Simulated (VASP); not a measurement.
Level of theory: PBEsol GGA, VASP's PBE PAW potentials (set 64) (plane waves; VASP 6.6.1).

VASP input:

KPOINTS:
```
Automatic mesh
0
Gamma
4 4 4
0 0 0
```

### POSCAR
```
NbO
1
    4.2103000000     0.0000000000     0.0000000000
    0.0000000000     4.2103000000     0.0000000000
    0.0000000000     0.0000000000     4.2103000000
Nb O
3 3
Direct
  0.0000000000   0.5000000000   0.5000000000
  0.5000000000   0.0000000000   0.5000000000
  0.5000000000   0.5000000000   0.0000000000
  0.5000000000   0.0000000000   0.0000000000
  0.0000000000   0.5000000000   0.0000000000
  0.0000000000   0.0000000000   0.5000000000
```

### INCAR
```
NELM = 100
LREAL = .FALSE.   ! projection in real space or not
ISIF = 2   ! forces and stress, cell fixed
LCHARG = .FALSE.
ISMEAR = 0   ! Gaussian
ENCUT = 400   ! plane-wave cut-off (eV)
ALGO = Normal
GGA = PS   ! PBEsol
LMAXMIX = 4   ! l cut-off of mixed one-centre charges
PREC = Accurate
EDIFF = 1E-6   ! SCF stop (eV)
LASPH = .TRUE.
LWAVE = .FALSE.
SYSTEM = NbO
SIGMA = 0.2
```

POTCAR, in this order: Nb_sv O (PBE.64 set). Program: vasp_std.

Question: What will the output report for the number of irreducible k-points (NKPTS), largest plane-wave count, number of space-group operations, FFT grid (NGX, NGY, NGZ)?

Answer: 
```yaml
number of irreducible k-points (NKPTS): 10
largest_plane_wave_count: 1376
number_of_space_group_operations: 48
FFT grid (NGX, NGY, NGZ): 28 × 28 × 28
```

The structure comes from a measured NbO entry (Pm-3m) of the Crystallography Open Database, whose conditions weren't checked. The cell was not relaxed at this level. The k-mesh is coarse (spacing up to 0.37 per Å, 2π included), so the numbers may not be converged in it. The run is one of a series of settings (GGA = PS, POTCAR Nb_sv O (PBE.64 set) against the base run), some of them coarse on purpose. The electron count is odd and the run is not spin-polarised, which forces a metal.
